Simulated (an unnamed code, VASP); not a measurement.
# Cross-check of GaAs between VASP and the unnamed code, part 2 of 2

Aim: how closely do two programs agree when they are given the same cell, functional and k mesh? The cell is generated by rule, not measured, and may not be a known phase. Of the first pair: The structure shown is the start of the unnamed-code relaxation below; VASP solves that cell, so the two are compared at the walk's first step.

VASP 6.6.1 and the unnamed code.

So far: The structure; the unnamed code: relaxation, LDA; VASP: single point, LDA, start cell, pair 1.

### Step 3. VASP: single point, LDA, start cell, pair 1 (continued)

Level of this step: LDA; plane waves and PAW (Ga_d, As); invented cell (VASP).

Numbers of over 12 decimals in the logs are rounded to 6 here.

OUTCAR, selected parts (step 3):

```text
ion  position               nearest neighbor table
   1  0.000  0.000  0.000-   6 2.41   6 2.41   6 2.41   4 2.56
   2  0.333  0.667  0.333-   4 2.41   4 2.41   4 2.41   5 2.56
   3  0.667  0.333  0.667-   5 2.41   5 2.41   5 2.41   6 2.56
   4  0.000  0.000  0.250-   2 2.41   2 2.41   2 2.41   1 2.56
   5  0.333  0.667  0.583-   3 2.41   3 2.41   3 2.41   2 2.56
   6  0.667  0.333  0.917-   1 2.41   1 2.41   1 2.41   3 2.56

  LATTYP: Found a hexagonal cell.
 ALAT       =     3.8960000000
 C/A-ratio  =     2.6310441478

 Subroutine GETGRP returns: Found  6 space group operations
 (whereof  6 operations were pure point group operations)

The static configuration has the point symmetry C_3v.

 Found     35 irreducible k-points:

   k-points           NKPTS =     35   k-points in BZ     NKDIM =     35   number of bands    NBANDS=     33

   dimension x,y,z NGX =    28 NGY =   28 NGZ =   70
   dimension x,y,z NGXF=    56 NGYF=   56 NGZF=  140

   ENCUT  =  400.0 eV  29.40 Ry    5.42 a.u.   6.35  6.35 16.72*2*pi/ulx,y,z

   NELECT =      54.0000    total number of electrons

 k-points in reciprocal lattice and weights: Automatic mesh
   0.00000000  0.00000000  0.00000000       0.004
   0.12500000  0.00000000  0.00000000       0.023
   0.25000000  0.00000000  0.00000000       0.023
   0.37500000 -0.00000000  0.00000000       0.023
   0.50000000  0.00000000  0.00000000       0.012
   0.12500000  0.12500000  0.00000000       0.023
   0.25000000  0.12500000  0.00000000       0.047
   0.37500000  0.12500000  0.00000000       0.047
   0.25000000  0.25000000  0.00000000       0.023
[...]
0.25000000  0.25000000  0.50000000       0.023
   0.37500000  0.25000000  0.50000000       0.023

 average (electrostatic) potential at core
       1 -67.4793       2 -67.4793       3 -67.4793       4 -53.7298       5 -53.7298
       6 -53.7298

 E-fermi :   4.0583

 k-point     1 :       0.0000    0.0000    0.0000
  band No.  band energies     occupation
    ...
     23       3.2114      2.00000
     24       3.2114      2.00000
     25       3.5674      2.00000
     26       3.9489      2.00000
     27       3.9489      2.00000
     28       4.1677      0.00000
     29       5.4694      0.00000
     30       5.4694      0.00000
     31       7.0908      0.00000
     32       7.8763      0.00000
    ...

 k-point     2 :       0.1250    0.0000    0.0000
  band No.  band energies     occupation
    ...
     23       2.1740      2.00000
     24       2.6990      2.00000
     25       3.1671      2.00000
     26       3.5043      2.00000
     27       3.5852      2.00000
     28       5.1096      0.00000
     29       6.5101      0.00000
     30       6.5286      0.00000
     31       7.2729      0.00000
     32       8.1805      0.00000
    ...

 k-point     3 :       0.2500    0.0000    0.0000
  band No.  band energies     occupation
    ...
     23       0.9592      2.00000
     24       2.0351      2.00000
     25       2.7353      2.00000
     26       2.9305      2.00000
     27       3.0047      2.00000
     28       5.4956      0.00000
     29       6.1682      0.00000
     30       6.7353      0.00000
     31       7.1049      0.00000
     32       7.4388      0.00000
    ...

  Total        2.1337360      2.1337360     -6.1545193      0.0000000      0.0000000      0.0000000
  in kB       25.3708869     25.3708873    -73.1794442      0.0000000      0.0000000      0.0000000
  external PRESSURE =      -7.4792234 kB  Pullay stress =       0.0000000 kB

  energy-cutoff  :      400.00
  volume of cell :      134.75
      direct lattice vectors                 reciprocal lattice vectors
     3.896000000  0.000000000  0.000000000     0.256673511  0.148190520  0.000000000
    -1.948000000  3.374035000  0.000000000     0.000000000  0.296381039  0.000000000
     0.000000000  0.000000000 10.250548000     0.000000000  0.000000000  0.097555760

 POSITION                                       TOTAL-FORCE (eV/Angst)
 -----------------------------------------------------------------------------------
      0.00000      0.00000      0.00000        -0.000000     -0.000000      0.414158
     -0.00000      2.24936      3.41685        -0.000000      0.000000      0.414158
      1.94800      1.12468      6.83370        -0.000000      0.000000      0.414158
      0.00000      0.00000      2.56264         0.000000     -0.000000     -0.414158
     -0.00000      2.24936      5.97949         0.000000     -0.000000     -0.414158
      1.94800      1.12468      9.39634         0.000000     -0.000000     -0.414158
 -----------------------------------------------------------------------------------
    total drift:                               -0.000001     -0.000002      0.000811

  FREE ENERGIE OF THE ION-ELECTRON SYSTEM (eV)
  ---------------------------------------------------
  free  energy   TOTEN  =       -28.7036443529 eV

  energy  without entropy=      -28.7036443529  energy(sigma->0) =      -28.70364435

 total charge
# of ion       s       p       d       tot
------------------------------------------
    1        0.898   0.814   9.995  11.707
    2        0.898   0.814   9.995  11.707
    3        0.898   0.814   9.995  11.707
    4        1.219   1.600   0.032   2.851
    5        1.219   1.600   0.032   2.851
    6        1.219   1.600   0.032   2.851
--------------------------------------------------
tot          6.350   7.240  30.082  43.672

[... 3 further parts left out ...]
```

The run ends at a pressure of -0.75 GPa, with forces up to 0.41 eV/Å.

### Step 4. Comparison

Known differences besides the potentials themselves: the two LDA forms differ slightly; fixed occupations in the unnamed code, narrow Gaussian smearing in VASP; the data sets hold 84 valence electrons in the unnamed code (on its default PAW (the set named soft_2) files) and 54 in VASP; the cutoff is 420 eV in the unnamed code and 400 eV in VASP; VASP's log shows a relativistic correction to its local exchange, the unnamed code's none. Total energies have different zeros and are not compared.

Forces (eV/Å; atoms numbered as in POSCAR):

| atom | unnamed code x, y, z | VASP x, y, z |
| --- | --- | --- |
| Ga1 | 0.000, 0.000, 0.399 | 0.000, 0.000, 0.414 |
| Ga2 | 0.000, 0.000, 0.399 | 0.000, 0.000, 0.414 |
| Ga3 | 0.000, 0.000, 0.399 | 0.000, 0.000, 0.414 |
| As4 | 0.000, 0.000, -0.399 | 0.000, 0.000, -0.414 |
| As5 | 0.000, 0.000, -0.399 | 0.000, 0.000, -0.414 |
| As6 | 0.000, 0.000, -0.399 | 0.000, 0.000, -0.414 |

The forces differ by 8.9 meV/Å r.m.s., which is 3.7 % of the r.m.s. force of 0.239 eV/Å (both taken over all components).

### Step 5. The unnamed code: relaxation, LDA

This run makes the geometry at which the two programs are then compared. The cell compared in this pair holds 128.58 Å³, against 134.75 Å³ for the pair before.

The structure compared here is the end of the unnamed-code relaxation.

This is the run of step 2 again, met here at its other cell.

### Step 6. VASP: single point, LDA, cell relaxed in part, pair 2

The same cell, functional (in two slightly different forms) and mesh now go to VASP, with its own data sets.

INCAR

```
SYSTEM = GaAs
PREC = Accurate
ENCUT = 500
EDIFF = 1E-06
NELM = 120
ISMEAR = 0
SIGMA = 0.01
LREAL = .FALSE.
ALGO = Normal
GGA = CA
NBANDS = 33
LORBIT = 11
LWAVE = .FALSE.
LCHARG = .FALSE.
ISIF = 2
LASPH = .TRUE.
GGA_COMPAT = .FALSE.
EFERMI = MIDGAP
KPAR = 2
```

POSCAR

```
GaAs
1.0
    3.8960000000      0.0000000000      0.0000000000
   -1.9480000000      3.3740349731      0.0000000000
    0.0000000000      0.0000000000      9.7817620642
Ga As
3 3
Direct
    0.0000000000      0.0000000000      0.0011776702
    0.3333333333      0.6666666667      0.3345110036
    0.6666666667      0.3333333333      0.6678443369
    0.0000000000      0.0000000000      0.2488223298
    0.3333333333      0.6666666667      0.5821556631
    0.6666666667      0.3333333333      0.9154889964
```

KPOINTS

```
Automatic mesh
0
Gamma
8 8 4
0 0 0
```

PAW data sets: Ga_d and As (LDA family, release 64).

Launch:

```
> mpirun -np 2 vasp_std
```

Log:

```text
[... set-up lines as in an earlier step ...]
 entering main loop
       N       E                     dE             d eps       ncg     rms          rms(c)
DAV:   1     0.405939041097E+03    0.40594E+03   -0.25273E+04  2423   0.230E+03
DAV:   2     0.283365389253E+02   -0.37760E+03   -0.36844E+03  2422   0.527E+02
DAV:   3    -0.270785645171E+02   -0.55415E+02   -0.54139E+02  2756   0.154E+02
DAV:   4    -0.295532778760E+02   -0.24747E+01   -0.24658E+01  2853   0.336E+01
[...]
DAV:  11    -0.288699936034E+02   -0.22550E-04   -0.12118E-04  3396   0.105E-01    0.141E-02
DAV:  12    -0.288699872481E+02    0.63552E-05   -0.28708E-05  2928   0.574E-02    0.933E-03
DAV:  13    -0.288699874737E+02   -0.22562E-06   -0.59794E-06  2428   0.137E-02
   1 F= -.28869987E+02 E0= -.28869987E+02  d E =0.000000E+00
```

From OUTCAR (step 6):

```text
  Total        2.8130621      2.8130621      0.2975175     -0.0000000      0.0000000      0.0000000
  in kB       35.0513119     35.0513119      3.7071276     -0.0000000      0.0000000      0.0000000
  external PRESSURE =      24.6032505 kB  Pullay stress =       0.0000000 kB

 POSITION                                       TOTAL-FORCE (eV/Angst)
 -----------------------------------------------------------------------------------
      0.00000      0.00000      0.01152        -0.000000      0.000000      0.004403
     -0.00000      2.24936      3.27211         0.000000     -0.000000      0.004403
      1.94800      1.12468      6.53269         0.000000      0.000000      0.004403
      0.00000      0.00000      2.43392        -0.000000      0.000000     -0.004403
     -0.00000      2.24936      5.69451        -0.000000      0.000000     -0.004403
      1.94800      1.12468      8.95510         0.000000     -0.000000     -0.004403
 -----------------------------------------------------------------------------------
    total drift:                               -0.000002      0.000000     -0.003072

  FREE ENERGIE OF THE ION-ELECTRON SYSTEM (eV)
  ---------------------------------------------------
  free  energy   TOTEN  =       -28.8699874737 eV

  energy  without entropy=      -28.8699874737  energy(sigma->0) =      -28.86998747

[... 1 part as in an earlier step ...]

[... 2 further parts left out ...]
[key lines of the parts left out:]
E-fermi :   4.7121
```

The run ends at a pressure of 2.46 GPa, with forces up to 0.0044 eV/Å.

### Step 7. Differences

What differs besides the data sets and the points named for the pairs above, as far as they apply: the data sets hold 84 valence electrons in the unnamed code (on its default PAW (the set named soft_2) files) and 54 in VASP; the cutoff is 420 eV in the unnamed code and 500 eV in VASP; the unnamed code's pressure holds a Pulay correction, VASP's none. Total energies have different zeros and are not compared.

Compared:

| quantity | unnamed code | VASP | difference |
| --- | --- | --- | --- |
| pressure (GPa) | 2.03 | 2.46 | -0.43 |
| gap on the k mesh (eV) | 0.588 | 0.637 | -0.049 |

The largest component of a force difference here is 3 meV/Å. A gap on the mesh is an upper bound, since the band edges may lie between its points.

### Step 8. What came out

| Item | Value |
| --- | --- |
| r.m.s. force difference (single point, LDA, start cell, pair 1) | 3.7 % of the r.m.s. force |
| difference in gap on the k mesh (single point, LDA, cell relaxed in part, pair 2) | -0.049 eV |

The r.m.s. force difference is 3.7 % of the r.m.s. force (single point, LDA, start cell, pair 1), beyond the 3 % picked in this series as the mark of a large difference. The data sets hold unlike numbers of valence electrons (84 in the unnamed code and 54 in VASP), so part of the differences may come from the potentials. Such differences can come from data sets, numerical settings and the points named under the comparisons, not from the functional's error against experiment.

[Lines on the potential files, build, host, timing and source positions are cut from VASP's logs without a mark.]

[Logs are printed without paths, hosts, clocks, repeated set-up lines and the standing remarks that a program may print on its own settings, such as how far it seeks lower states.]

[Hosts, paths, dates, database ids (printed as entryN), source tags and the programs' standing remarks are cut or masked in the printed files.]

[VASP runs that did not converge can be left out without a line of their own.]
